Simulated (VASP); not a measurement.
# ThSeO (P4/nmm) in VASP: a series of runs

ThSeO is run at these levels: PBEsol; tasks: single point.

Everything below comes from runs of VASP 6.6.1. Logs are shortened: lines on timing, memory, paths and dates and some standing lists are left out, and cuts for length are marked.

**1. The cell of the first run**

Symmetry: P4/nmm, No. 129, tetragonal system. Conventional cell: a = 3.942 Å, b = 3.942 Å, c = 7.591 Å, α = 90.00°, β = 90.00°, γ = 90.00°. Within 3.2 Å of Th (site symmetry 4mm) lie 4 O at 2.43 Å and 4 Se at 3.09 Å. O (site symmetry -4m2) has 4 Th at 2.43 Å and 4 O at 2.79 Å within 3.2 Å. Se (site symmetry 4mm) has 6 Th at 3.09 to 4.19 Å and 4 O at 3.40 Å and 8 Se at 3.47 to 3.94 Å within 4.2 Å.

**2. Single point, PBEsol (19.66 Å³/atom)**

INCAR reads:

```
SYSTEM = ThSeO
PREC = Accurate ; ENCUT = 520
EDIFF = 1E-6 ; ISMEAR = 0
SIGMA = 0.05 ; LREAL = .FALSE.
LASPH = .TRUE. ; NELM = 100
ALGO = Normal ; ISIF = 2
LWAVE = .FALSE. ; LCHARG = .FALSE.
GGA = PS ; NBANDS = 33
```

KPOINTS reads:

```
Automatic mesh
0
G
  10 10 6
  0 0 0
```

POSCAR reads:

```
ThSeO
1.0
    3.9417185936      0.0000000000      0.0000000000
    0.0000000000      3.9417185936      0.0000000000
    0.0000000000      0.0000000000      7.5913558394
Th O Se
2 2 2
Direct
    0.5000000000      0.0000000000      0.1882538166
    0.0000000000      0.5000000000      0.8117461834
    0.0000000000      0.0000000000      0.0000000000
    0.5000000000      0.5000000000      0.0000000000
    0.5000000000      0.0000000000      0.6357581257
    0.0000000000      0.5000000000      0.3642418743
```

Potentials or basis: VASP PAW PBE potentials, release 64 (Th, O, Se).

Launch:

```console
$ cat potpaw_PBE.64/Th/POTCAR potpaw_PBE.64/O/POTCAR potpaw_PBE.64/Se/POTCAR > POTCAR
$ mpirun -np 1 vasp_std > vasp.out
```

OUTCAR:

```text
SYSTEM = ThSeO
   PREC = Accurate
   ENCUT = 520
   EDIFF = 1E-6
   ISMEAR = 0
   LREAL = .FALSE.
   LASPH = .TRUE.
   NELM = 100
   ISIF = 2
   GGA = PS

 ion  position               nearest neighbor table
   1  0.500  0.000  0.188-   3 2.43   4 2.43   4 2.43   3 2.43   6 3.09   6 3.09   6 3.09   6 3.09

   2  0.000  0.500  0.812-   3 2.43   4 2.43   3 2.43   4 2.43   5 3.09   5 3.09   5 3.09   5 3.09

   3  0.000  0.000  0.000-   1 2.43   2 2.43   2 2.43   1 2.43
   4  0.500  0.500  0.000-   1 2.43   2 2.43   1 2.43   2 2.43
   5  0.500  0.000  0.636-   2 3.09   2 3.09   2 3.09   2 3.09
   6  0.000  0.500  0.364-   1 3.09   1 3.09   1 3.09   1 3.09

  LATTYP: Found a simple tetragonal cell.
 ALAT       =     3.9417185936
 C/A-ratio  =     1.9259000000

  Lattice vectors:

 A1 = (   3.9417185936,   0.0000000000,   0.0000000000)
 A2 = (   0.0000000000,   3.9417185936,   0.0000000000)
 A3 = (   0.0000000000,   0.0000000000,   7.5913558394)

Analysis of symmetry for initial positions (statically):
=====================================================================
 Subroutine PRICEL returns:
 Original cell was already a primitive cell.

 Routine SETGRP: Setting up the symmetry group for a
 simple tetragonal supercell.

 Subroutine GETGRP returns: Found 16 space group operations
 (whereof  8 operations were pure point group operations)
 out of a pool of 16 trial point group operations.

The static configuration has the point symmetry D_2d.
 The point group associated with its full space group is D_4h.

Analysis of symmetry for dynamics (positions and initial velocities):
=====================================================================
 Subroutine PRICEL returns:
 Original cell was already a primitive cell.

 Routine SETGRP: Setting up the symmetry group for a
 simple tetragonal supercell.

 Subroutine GETGRP returns: Found 16 space group operations
 (whereof  8 operations were pure point group operations)
 out of a pool of 16 trial point group operations.

The dynamic configuration has the point symmetry D_2d.
 The point group associated with its full space group is D_4h.

 Subroutine INISYM returns: Found 16 space group operations
 (whereof  8 operations are pure point group operations),
 and found     1 'primitive' translations

----------------------------------------------------------------------------------------
[... 102 lines left out ...]
   LREAL  =      F    real-space projection
   EDIFFG = 0.1E-04   stopping-criterion for IOM
   NSW    =      0    number of steps for IOM
   IBRION =     -1    ionic relax: 0-MD 1-quasi-New 2-CG
   NFREE  =      0    steps in history (QN), initial steepest desc. (CG)
   ISIF   =      2    stress and relaxation
   ISYM   =      2    0-nonsym 1-usesym 2-fastsym
   POTIM  = 0.5000    time-step for ionic-motion
   TEBEG  =    0.0;   TEEND  =   0.0 temperature during run
   PSTRESS=    0.0 pullay stress
   NELECT =      48.0000    total number of electrons
   NUPDOWN=      -1.0000    fix difference up-down
   EMIN   =  10.00;   EMAX   =-10.00  energy-range for DOS
   EFERMI =   0.00;   METHOD = LEGACY
   ISMEAR =     0;   SIGMA  =   0.05  broadening in eV -4-tet -1-fermi 0-gaus
   EFERMI_NEDOS =   21; number of points for ismear=-14 and -15
   IALGO  =     38    algorithm
   IMIX   =      4    mixing-type and parameters
     AMIX     =   0.40;   BMIX     =  1.00
     AMIX_MAG =   1.60;   BMIX_MAG =  1.00
  volume/ion in A,a.u.               =      19.66       132.66
  Fermi-wavevector in a.u.,A,eV,Ry     =   1.213179  2.292577 20.025115  1.471804
  Thomas-Fermi vector in A             =   2.348640
   LORBIT       =      0    0 simple, 1 ext, 2 COOP (PROOUT), +10 PAW based schemes
   GGA     = PS    functional components
   LHFCALC =     F    Hartree Fock is set to
   AEXX    =    0.0000 exact exchange contribution
   IVDW    =     0    specifies the selected vdW correction
   LEPSILON=     F    determine dielectric tensor
   LRPA    =     F    only Hartree local field effects (RPA)
 non-spin polarized calculation
 Gauss-broadening in eV      SIGMA  =   0.05
  energy-cutoff  :      520.00
  volume of cell :      117.95
 maximum number of plane-waves:      3236
 NGX is ok and might be reduce to    30
   NGX = 15   NGY = 15   NGZ = 29

 number of electron      47.9999990 magnetization

 Free energy of the ion-electron system (eV)
  ---------------------------------------------------
  ext. energy  EPLUGINS =         0.00000000
  ---------------------------------------------------
  free energy    TOTEN  =       -51.91907683 eV

  energy without entropy =      -51.91907683  energy(sigma->0) =      -51.91907683

 E-fermi :   6.1310     XC(G=0): -10.9204

 val. band max:        5.8792794753   @ k =   0.0000   0.0000   0.0000
 cond. band min:       6.5122720349   @ k =   0.0000   0.0000   0.0000
 fundamental gap:      0.6329925597
 Fermi energy:         6.1309608834

 k-point     1 :       0.0000    0.0000    0.0000
  band No.  band energies     occupation
      1     -33.1456      2.00000
      2     -33.0835      2.00000
      3     -14.1782      2.00000
      4     -12.0154      2.00000
      5     -11.0850      2.00000
      6     -11.0850      2.00000
[... 853 lines left out ...]
     32       9.0194      0.00000
     33       9.0600      0.00000

 [... further k-points ...]

------------------------ aborting loop because EDIFF is reached ----------------------------------------

  FORCE on cell =-STRESS in cart. coord.  units (eV):
  Direction    XX          YY          ZZ          XY          YZ          ZX
  --------------------------------------------------------------------------------------
  -------------------------------------------------------------------------------------
  Total       -2.4243460     -2.4243460     -7.5601815      0.0000000      0.0000000     -0.0000000
  in kB      -32.9317349    -32.9317349   -102.6956920      0.0000000      0.0000000     -0.0000000
  external PRESSURE =     -56.1863873 kB  Pullay stress =       0.0000000 kB

 VOLUME and BASIS-vectors are now :
 -----------------------------------------------------------------------------
  energy-cutoff  :      520.00
  volume of cell :      117.95
      direct lattice vectors                 reciprocal lattice vectors
     3.941718594  0.000000000  0.000000000     0.253696446  0.000000000  0.000000000
     0.000000000  3.941718594  0.000000000     0.000000000  0.253696446  0.000000000
     0.000000000  0.000000000  7.591355839     0.000000000  0.000000000  0.131728774

 POSITION                                       TOTAL-FORCE (eV/Angst)
 -----------------------------------------------------------------------------------
      1.97086      0.00000      1.42910        -0.000000      0.000000     -0.988876
      0.00000      1.97086      6.16225        -0.000000     -0.000000      0.988876
      0.00000      0.00000      0.00000        -0.000000     -0.000000     -0.000000
      1.97086      1.97086      0.00000         0.000000      0.000000     -0.000000
      1.97086      0.00000      4.82627        -0.000000      0.000000      0.165390
      0.00000      1.97086      2.76509        -0.000000      0.000000     -0.165390
 -----------------------------------------------------------------------------------
    total drift:                                0.000000      0.000000     -0.000000

  FREE ENERGIE OF THE ION-ELECTRON SYSTEM (eV)
  ---------------------------------------------------
  free  energy   TOTEN  =       -51.9190768307 eV

  energy  without entropy=      -51.9190768307  energy(sigma->0) =      -51.91907683
```

OSZICAR:

```text
N       E                     dE             d eps       ncg     rms          rms(c)
DAV:   1     0.509568857280E+03    0.50957E+03   -0.20153E+04  5544   0.137E+03
DAV:   2     0.208570239666E+02   -0.48871E+03   -0.47434E+03  7164   0.339E+02
[... 11 lines left out ...]
DAV:  14    -0.519190879956E+02    0.64589E-03   -0.33390E-03  8083   0.311E-01    0.250E-01
DAV:  15    -0.519191014582E+02   -0.13463E-04   -0.27247E-04  8280   0.845E-02    0.113E-01
DAV:  16    -0.519191003960E+02    0.10622E-05   -0.10335E-05  8106   0.170E-02    0.755E-02
DAV:  17    -0.519190808277E+02    0.19568E-04   -0.41962E-05  7784   0.309E-02    0.657E-02
DAV:  18    -0.519190782933E+02    0.25344E-05   -0.14474E-05  8264   0.184E-02    0.361E-02
DAV:  19    -0.519190767764E+02    0.15169E-05   -0.62331E-06  6912   0.122E-02    0.653E-03
DAV:  20    -0.519190768307E+02   -0.54340E-07   -0.76952E-07  4795   0.541E-03
   1 F= -.51919077E+02 E0= -.51919077E+02  d E =-.931913E-15
```

stdout:

```text
POSCAR found type information on POSCAR ThO Se
 POSCAR found :  3 types and       6 ions
 scaLAPACK will be used
 -----------------------------------------------------------------------------
|                                                                             |
|                                                                             |
|     You enforced a specific xc type in the INCAR file but a different       |
|     I HOPE YOU KNOW WHAT YOU ARE DOING!                                     |
|                                                                             |
 -----------------------------------------------------------------------------

 LDA part: xc-table for (Slater+PW92), standard interpolation
 POSCAR, INCAR and KPOINTS ok, starting setup
 FFT: planning ... GRIDC
 FFT: planning ... GRID_SOFT
 FFT: planning ... GRID
 WAVECAR not read
 entering main loop
```

It took 3.5 min on 1 thread of Intel Xeon 6975P-C (Granite Rapids), shared host; peak memory 0.46 GiB.

Results:

- Free energy: -51.9191 eV
- Pressure: -5.6 GPa
- Largest force: 0.989 eV/Å
- Band gap on the k mesh: 0.63 eV

Forces on the atoms (eV/Å):
```
Th   0.000  0.000 -0.989
Th   0.000  0.000  0.989
O    0.000  0.000  0.000
O    0.000  0.000  0.000
Se   0.000  0.000  0.165
Se   0.000  0.000 -0.165
```

Caveat: the stress differs along the axes, from -10 to -3 GPa; the PAW data sets were made with another functional, which shifts forces and pressure a little; spin-orbit coupling is left out, which moves the levels of the heavy elements. A k mesh can miss the band edges.

**3. Single point, PBEsol (20.36 Å³/atom)**

This run uses another cell than the first one, of 20.36 Å³/atom.

INCAR reads:

```
SYSTEM = ThSeO
PREC = Accurate
ENCUT = 520
EDIFF = 1E-6
ISMEAR = 0
SIGMA = 0.05
LREAL = .FALSE.
LASPH = .TRUE.
NELM = 100
ALGO = Normal
ISIF = 2
LWAVE = .FALSE.
LCHARG = .FALSE.
GGA = PS
NBANDS = 33
```

KPOINTS reads:

```
regular mesh
0
G
  10 10 6
  0 0 0
```

POSCAR, as its differences from that of step 2:

```diff
@@ -2,5 +2,5 @@
 1.0
-    3.9417185936      0.0000000000      0.0000000000
-    0.0000000000      3.9417185936      0.0000000000
-    0.0000000000      0.0000000000      7.5913558394
+    4.1852035886      0.0000000000      0.0000000000
+    0.0000000000      4.1852035886      0.0000000000
+    0.0000000000      0.0000000000      6.9742232601
 Th O Se
```

Potentials or basis: VASP PAW PBE potentials, release 64 (Th, O, Se).

Launch:

```console
$ cat potpaw_PBE.64/Th/POTCAR potpaw_PBE.64/O/POTCAR potpaw_PBE.64/Se/POTCAR > POTCAR
$ mpirun -np 1 vasp_std > vasp.out
```

OUTCAR:

```text
SYSTEM = ThSeO
   PREC = Accurate
   ENCUT = 520
   EDIFF = 1E-6
   ISMEAR = 0
   LREAL = .FALSE.
   LASPH = .TRUE.
   NELM = 100
   ISIF = 2
   GGA = PS

 ion  position               nearest neighbor table
   1  0.500  0.000  0.188-   3 2.47   4 2.47   4 2.47   3 2.47   5 3.12   6 3.20   6 3.20   6 3.20
                             6 3.20
   2  0.000  0.500  0.812-   3 2.47   4 2.47   3 2.47   4 2.47   6 3.12   5 3.20   5 3.20   5 3.20
                             5 3.20
   3  0.000  0.000  0.000-   1 2.47   2 2.47   2 2.47   1 2.47
   4  0.500  0.500  0.000-   1 2.47   2 2.47   1 2.47   2 2.47
[... 1076 lines left out ...]
  -------------------------------------------------------------------------------------
  Total       -9.5301016     -9.5301016     -5.9248905      0.0000000      0.0000000      0.0000000
  in kB     -124.9910994   -124.9910994    -77.7073121      0.0000000      0.0000000      0.0000000
  external PRESSURE =    -109.2298369 kB  Pullay stress =       0.0000000 kB

 VOLUME and BASIS-vectors are now :
 -----------------------------------------------------------------------------
  energy-cutoff  :      520.00
  volume of cell :      122.16
      direct lattice vectors                 reciprocal lattice vectors
     4.185203589  0.000000000  0.000000000     0.238937002  0.000000000  0.000000000
     0.000000000  4.185203589  0.000000000     0.000000000  0.238937002  0.000000000
     0.000000000  0.000000000  6.974223260     0.000000000  0.000000000  0.143385143

 POSITION                                       TOTAL-FORCE (eV/Angst)
 -----------------------------------------------------------------------------------
      2.09260      0.00000      1.31292         0.000000     -0.000000     -0.616441
      0.00000      2.09260      5.66130         0.000000      0.000000      0.616441
      0.00000      0.00000      0.00000         0.000000     -0.000000      0.000000
      2.09260      2.09260      0.00000        -0.000000     -0.000000      0.000000
      2.09260      0.00000      4.43392         0.000000      0.000000      0.176374
      0.00000      2.09260      2.54030         0.000000     -0.000000     -0.176374
 -----------------------------------------------------------------------------------
    total drift:                                0.000000     -0.000000     -0.000000

  FREE ENERGIE OF THE ION-ELECTRON SYSTEM (eV)
  ---------------------------------------------------
  free  energy   TOTEN  =       -51.7602902626 eV

  energy  without entropy=      -51.7602902626  energy(sigma->0) =      -51.76029026
```

Run time: 2.9 min. Hardware: 1 thread of Intel Xeon 6975P-C (Granite Rapids), shared host; peak memory 0.47 GiB.

Results:

```yaml
Free_energy: -51.7603 eV
Pressure: -10.9 GPa
Largest_force: 0.616 eV/Å
Band_gap_on_the_k_mesh: 0.89 eV
```

Forces in eV/Å, atoms in the order of the input:
```
Th   0.000  0.000 -0.616
Th   0.000  0.000  0.616
O    0.000  0.000  0.000
O    0.000  0.000  0.000
Se   0.000  0.000  0.176
Se   0.000  0.000 -0.176
```

Stress tensor (GPa, compression positive):
```
-12.50   0.00   0.00
  0.00 -12.50   0.00
  0.00   0.00  -7.77
```

Caveat: the cell stands under tension; the PAW data sets were made with another functional, which shifts forces and pressure a little; spin-orbit coupling is left out, which moves the levels of the heavy elements.
